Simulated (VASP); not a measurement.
# SiGeH2 in VASP: single point with HSE06

Aim: the single point of SiGeH2 with HSE06.

Everything below comes from runs of VASP 6.6.1. Logs are shortened: lines on timing, memory, paths and dates and some standing lists are left out, and cuts for length are marked.

### Step 1. The cell of the first run

The cell holds a slab with vacuum, 4 atoms: a = 3.917 Å, b = 3.917 Å, c = 30.800 Å, α = 90.00°, β = 90.00°, γ = 60.00°.

### Step 2. Single point, HSE06

POSCAR

```
SiGeH2
1.0
    3.9173715678      0.0000000000      0.0000000000
    1.9586857839      3.3925432938      0.0000000000
    0.0000000000      0.0000000000     30.8000000000
Ge Si H
1 1 2
Direct
    0.6666666667      0.6666666667      0.4888669058
    1.0000000000      0.0000000000      0.5125169192
    0.6666666667      0.6666666667      0.4387011551
    1.0000000000      0.0000000000      0.5612988449
```

INCAR.step1

```
SYSTEM = SiGeH2
PREC = Accurate
ENCUT = 520
EDIFF = 1E-5
ISMEAR = 0
SIGMA = 0.01
LREAL = .FALSE.
LASPH = .TRUE.
NELM = 80
ALGO = Normal
ISIF = 2
LWAVE = .TRUE.
LCHARG = .FALSE.
LDIPOL = .TRUE.
IDIPOL = 3
DIPOL = 0.5 0.5 0.500
GGA = PE
NBANDS = 18
LUSENCCL = .FALSE.
```

INCAR.step2

```
SYSTEM = SiGeH2
PREC = Accurate
ENCUT = 520
EDIFF = 1E-6
ISMEAR = 0
SIGMA = 0.01
LREAL = .FALSE.
LASPH = .TRUE.
NELM = 80
ALGO = Normal
ISIF = 2
LWAVE = .FALSE.
LCHARG = .FALSE.
LDIPOL = .TRUE.
IDIPOL = 3
DIPOL = 0.5 0.5 0.500
GGA = PE
LHFCALC = .TRUE.
HFSCREEN = 0.2079
PRECFOCK = Normal
ISTART = 1
NBANDS = 18
LUSENCCL = .FALSE.
```

KPOINTS

```
regular mesh
0
G
  6 6 1
  0 0 0
```

Potentials or basis: VASP PAW PBE potentials, release 64 (Ge_d, Si, H).

Launch:

```sh
$ cat potpaw_PBE.64/Ge_d/POTCAR potpaw_PBE.64/Si/POTCAR potpaw_PBE.64/H/POTCAR > POTCAR
$ cp INCAR.step1 INCAR
$ mpirun -np 1 vasp_std > vasp.out
$ cp INCAR.step2 INCAR
$ mpirun -np 1 vasp_std > vasp.out
```

OUTCAR:

```text
SYSTEM = SiGeH2
   PREC = Accurate
   ENCUT = 520
   EDIFF = 1E-6
   ISMEAR = 0
   LREAL = .FALSE.
   LASPH = .TRUE.
   NELM = 80
   ISIF = 2
   GGA = PE
   LHFCALC = .TRUE.
   HFSCREEN = 0.2079
   PRECFOCK = Normal
   ISTART = 1

 ion  position               nearest neighbor table
   1  0.667  0.667  0.489-   3 1.55   2 2.38   2 2.38   2 2.38
   2  0.000  0.000  0.513-   4 1.50   1 2.38   1 2.38   1 2.38
   3  0.667  0.667  0.439-   1 1.55
   4  0.000  0.000  0.561-   2 1.50

  LATTYP: Found a hexagonal cell.
 ALAT       =     3.9173715678
 C/A-ratio  =     7.8624147510

  Lattice vectors:

 A1 = (  -1.9586857839,  -3.3925432938,   0.0000000000)
 A2 = (   3.9173715678,   0.0000000000,   0.0000000000)
 A3 = (   0.0000000000,   0.0000000000,  30.8000000000)

Analysis of symmetry for initial positions (statically):
=====================================================================
 Subroutine PRICEL returns:
 Original cell was already a primitive cell.

 Routine SETGRP: Setting up the symmetry group for a
 hexagonal supercell.

 Subroutine GETGRP returns: Found  6 space group operations
 (whereof  6 operations were pure point group operations)
 out of a pool of 24 trial point group operations.

The static configuration has the point symmetry C_3v.

Analysis of symmetry for dynamics (positions and initial velocities):
=====================================================================
 Subroutine PRICEL returns:
 Original cell was already a primitive cell.

 Routine SETGRP: Setting up the symmetry group for a
 hexagonal supercell.

 Subroutine GETGRP returns: Found  6 space group operations
 (whereof  6 operations were pure point group operations)
 out of a pool of 24 trial point group operations.

The dynamic configuration has the point symmetry C_3v.

 Subroutine INISYM returns: Found  6 space group operations
 (whereof  6 operations are pure point group operations),
 and found     1 'primitive' translations

----------------------------------------------------------------------------------------

                                     Primitive cell

  volume of cell :     409.3275

  direct lattice vectors                    reciprocal lattice vectors
     3.917371568  0.000000000  0.000000000     0.255273206 -0.147382054  0.000000000
     1.958685784  3.392543294  0.000000000     0.000000000  0.294764109  0.000000000
     0.000000000  0.000000000 30.800000000     0.000000000  0.000000000  0.032467532

  length of vectors
     3.917371568  3.917371568 30.800000000     0.294764109  0.294764109  0.032467532

  position of ions in fractional coordinates (direct lattice)
     0.666666667  0.666666667  0.488866906
     0.000000000  0.000000000  0.512516919
     0.666666667  0.666666667  0.438701155
     0.000000000  0.000000000  0.561298845

  ion indices of the primitive-cell ions
   primitive index   ion index
                 1           1
                 2           2
                 3           3
                 4           4

----------------------------------------------------------------------------------------

 KPOINTS: regular mesh

Automatic generation of k-mesh.
 Grid dimensions read from file:
 generate k-points for:    6    6    1

 Generating k-lattice:

  Cartesian coordinates                     Fractional coordinates (reciprocal lattice)
     0.042545534 -0.024563676  0.000000000     0.166666667  0.000000000  0.000000000
     0.000000000  0.049127351  0.000000000     0.000000000  0.166666667  0.000000000
     0.000000000  0.000000000  0.032467532     0.000000000  0.000000000  1.000000000

  Length of vectors
     0.049127351  0.049127351  0.032467532

  Shift w.r.t. Gamma in fractional coordinates (k-lattice)
     0.000000000  0.000000000  0.000000000

 Subroutine IBZKPT returns following result:
 ===========================================

 Found      7 irreducible k-points:

 Following reciprocal coordinates:
            Coordinates               Weight
  0.000000  0.000000  0.000000      1.000000
  0.166667  0.000000  0.000000      6.000000
  0.333333  0.000000  0.000000      6.000000
  0.500000  0.000000  0.000000      3.000000
  0.333333  0.166667  0.000000      6.000000
  0.500000  0.166667  0.000000     12.000000
 -0.333333  0.333333  0.000000      2.000000
   k-points           NKPTS =      7   k-points in BZ     NKDIM =     36   number of bands    NBANDS=     18
   number of dos      NEDOS =    301   number of ions     NIONS =      4
   total plane-waves  NPLWV = 216000
   dimension x,y,z NGX =    30 NGY =   30 NGZ =  240
   dimension x,y,z NGXF=    60 NGYF=   60 NGZF=  480
   ions per type =               1   1   2
   NGX,Y,Z   is equivalent  to a cutoff of  12.73, 12.73, 12.95 a.u.
   NGXF,Y,Z  is equivalent  to a cutoff of  25.46, 25.46, 25.91 a.u.
 SYSTEM =  SiGeH2
   PREC   = accura    normal or accurate (medium, high low for compatibility)
   ISTART =      1    job   : 0-new  1-cont  2-samecut
   ICHARG =      0    charge: 1-file 2-atom 10-const
   ISPIN  =      1    spin polarized calculation?
   LNONCOLLINEAR =      F non collinear calculations
   LSORBIT =      F    spin-orbit coupling
   LASPH  =      T    aspherical Exc in radial PAW
   ENCUT  =  520.0 eV  38.22 Ry    6.18 a.u.   7.28  7.28 57.27*2*pi/ulx,y,z
   NELM   =     80;   NELMIN=  2; NELMDL=  0     # of ELM steps
   EDIFF  = 0.1E-05   stopping-criterion for ELM
   LREAL  =      F    real-space projection
   EDIFFG = 0.1E-04   stopping-criterion for IOM
   NSW    =      0    number of steps for IOM
   IBRION =     -1    ionic relax: 0-MD 1-quasi-New 2-CG
   NFREE  =      0    steps in history (QN), initial steepest desc. (CG)
   ISIF   =      2    stress and relaxation
   ISYM   =      3    0-nonsym 1-usesym 2-fastsym
   POTIM  = 0.5000    time-step for ionic-motion
   TEBEG  =    0.0;   TEEND  =   0.0 temperature during run
   PSTRESS=    0.0 pullay stress
   NELECT =      20.0000    total number of electrons
   NUPDOWN=      -1.0000    fix difference up-down
   EMIN   =  10.00;   EMAX   =-10.00  energy-range for DOS
   EFERMI =   0.00;   METHOD = LEGACY
   ISMEAR =     0;   SIGMA  =   0.01  broadening in eV -4-tet -1-fermi 0-gaus
   EFERMI_NEDOS =   21; number of points for ismear=-14 and -15
   IALGO  =     38    algorithm
   IMIX   =      1    mixing-type and parameters
     AMIX     =   0.40;   BMIX     =  1.00
     AMIX_MAG =   1.60;   BMIX_MAG =  1.00
  volume/ion in A,a.u.               =     102.33       690.57
  Fermi-wavevector in a.u.,A,eV,Ry     =   0.598496  1.130993  4.873571  0.358197
  Thomas-Fermi vector in A             =   1.649622
   LORBIT       =      0    0 simple, 1 ext, 2 COOP (PROOUT), +10 PAW based schemes
   GGA     = PE    functional components
   LHFCALC =     T    Hartree Fock is set to
   PRECFOCK=normal    Normal, Fast or Accurate (Low or Medium for compatibility)
   ENCUT4O =  -1.0   cutoff for four orbital integrals eV
   NKREDX  =     1    reduce k-point grid by
   NKREDY  =     1    reduce k-point grid by
   NKREDZ  =     1    reduce k-point grid by
   AEXX    =    0.2500 exact exchange contribution
   HFSCREEN=    0.2079 screening length (either q_TF or 0.3 A-1)
   HFSCREENC=   0.2079 screening length for correlation (either q_TF or 0.3 A-1)
   ENCUTFOCK=  -1.0 apply spherical cutoff to Coloumb kernel
   IVDW    =     0    specifies the selected vdW correction
   LEPSILON=     F    determine dielectric tensor
   LRPA    =     F    only Hartree local field effects (RPA)
 non-spin polarized calculation
 Gauss-broadening in eV      SIGMA  =   0.01
  energy-cutoff  :      520.00
  volume of cell :      409.33
 maximum number of plane-waves:     11101
 NGX is ok and might be reduce to    30
  NGX = 24; NGY = 24; NGZ =180

 number of electron      19.9999995 magnetization

 dipolmoment           0.000000      0.000000     -0.000948 electrons x Angstroem

 Free energy of the ion-electron system (eV)
  ---------------------------------------------------
  ext. energy  EPLUGINS =         0.00000000
  ---------------------------------------------------
  free energy    TOTEN  =       -19.18191687 eV

  energy without entropy =      -19.18191687  energy(sigma->0) =      -19.18191687

 E-fermi :  -4.2121     XC(G=0):  -1.4456

 val. band max:       -4.3118616757   @ k =   0.0000   0.0000   0.0000
 cond. band min:      -1.5316529751   @ k =   0.0000   0.0000   0.0000
 fundamental gap:      2.7802087006
 Fermi energy:        -4.2121273805

 k-point     1 :       0.0000    0.0000    0.0000
  band No.  band energies     occupation
      1     -30.9873      2.00000
      2     -30.9735      2.00000
      3     -30.9735      2.00000
      4     -30.9284      2.00000
      5     -30.9284      2.00000
      6     -16.4114      2.00000
[... 10 lines left out ...]
     17       1.2610      0.00000
     18       1.7637      0.00000

 k-point     2 :       0.1667    0.0000    0.0000
  band No.  band energies     occupation
      1     -30.9862      2.00000
      2     -30.9738      2.00000
      3     -30.9714      2.00000
      4     -30.9292      2.00000
      5     -30.9285      2.00000
      6     -16.0783      2.00000
[... 10 lines left out ...]
     17       1.7133      0.00000
     18       2.0882      0.00000

 k-point     3 :       0.3333    0.0000    0.0000
  band No.  band energies     occupation
      1     -30.9844      2.00000
      2     -30.9738      2.00000
      3     -30.9673      2.00000
      4     -30.9306      2.00000
      5     -30.9284      2.00000
      6     -15.1400      2.00000
[... 10 lines left out ...]
     17       2.8604      0.00000
     18       3.1492      0.00000

 k-point     4 :       0.5000    0.0000    0.0000
  band No.  band energies     occupation
      1     -30.9838      2.00000
      2     -30.9735      2.00000
      3     -30.9653      2.00000
      4     -30.9314      2.00000
      5     -30.9284      2.00000
      6     -14.2355      2.00000
[... 10 lines left out ...]
     17       4.1684      0.00000
     18       4.2385      0.00000

 k-point     5 :       0.3333    0.1667    0.0000
  band No.  band energies     occupation
      1     -30.9844      2.00000
      2     -30.9740      2.00000
      3     -30.9686      2.00000
      4     -30.9301      2.00000
      5     -30.9286      2.00000
      6     -15.4357      2.00000
[... 10 lines left out ...]
     17       2.4163      0.00000
     18       2.5778      0.00000

 k-point     6 :       0.5000    0.1667    0.0000
  band No.  band energies     occupation
      1     -30.9827      2.00000
      2     -30.9735      2.00000
      3     -30.9664      2.00000
      4     -30.9309      2.00000
      5     -30.9289      2.00000
      6     -14.3319      2.00000
[... 10 lines left out ...]
     17       3.7810      0.00000
     18       3.8773      0.00000

 k-point     7 :      -0.3333    0.3333    0.0000
  band No.  band energies     occupation
      1     -30.9813      2.00000
      2     -30.9728      2.00000
      3     -30.9671      2.00000
      4     -30.9302      2.00000
      5     -30.9299      2.00000
      6     -13.5342      2.00000
[... 10 lines left out ...]
     17       4.5104      0.00000
     18       4.5275      0.00000

------------------------ aborting loop because EDIFF is reached ----------------------------------------

 vacuum level on the upper side and lower side of the slab       (xc-potential included)        -0.058        -0.042

  FORCE on cell =-STRESS in cart. coord.  units (eV):
  Direction    XX          YY          ZZ          XY          YZ          ZX
  --------------------------------------------------------------------------------------
  -------------------------------------------------------------------------------------
  Total        0.3906073      0.3906073     -0.5408357      0.0000000      0.0000000      0.0000000
  in kB        1.5289036      1.5289036     -2.1169231      0.0000000      0.0000000      0.0000000
  external PRESSURE =       0.3136280 kB  Pullay stress =       0.0000000 kB

 VOLUME and BASIS-vectors are now :
 -----------------------------------------------------------------------------
  energy-cutoff  :      520.00
  volume of cell :      409.33
      direct lattice vectors                 reciprocal lattice vectors
     3.917371568  0.000000000  0.000000000     0.255273206 -0.147382054  0.000000000
     1.958685784  3.392543294  0.000000000     0.000000000  0.294764109  0.000000000
     0.000000000  0.000000000 30.800000000     0.000000000  0.000000000  0.032467532

 POSITION                                       TOTAL-FORCE (eV/Angst)
 -----------------------------------------------------------------------------------
      3.91737      2.26170     15.05710         0.000000     -0.000000     -0.183871
      0.00000      0.00000     15.78552         0.000000     -0.000000      0.245838
      3.91737      2.26170     13.51200        -0.000000      0.000000      0.151466
      0.00000      0.00000     17.28800        -0.000000     -0.000000     -0.213433
 -----------------------------------------------------------------------------------
    total drift:                               -0.000000     -0.000001      0.000746

  FREE ENERGIE OF THE ION-ELECTRON SYSTEM (eV)
  ---------------------------------------------------
  free  energy   TOTEN  =       -19.1819168712 eV

  energy  without entropy=      -19.1819168712  energy(sigma->0) =      -19.18191687

 vacuum level on the upper side and lower side of the slab         1.032         1.048
```

Run time: 3.3 min. Hardware: 1 × NVIDIA H100 80GB with 1 thread of AMD EPYC 7R13 (Zen 3), shared host; peak memory 1.5 GiB.

What came out:

```yaml
Free_energy: -19.1819 eV
Largest_force: 0.246 eV/Å
Band_gap_on_the_k_mesh: 2.78 eV
```

Forces on the atoms (eV/Å):
```
Ge   0.000  0.000 -0.184
Si   0.000  0.000  0.246
H    0.000  0.000  0.151
H    0.000  0.000 -0.213
```

Caveat: the PAW data sets were made with another functional, which shifts forces and pressure a little.
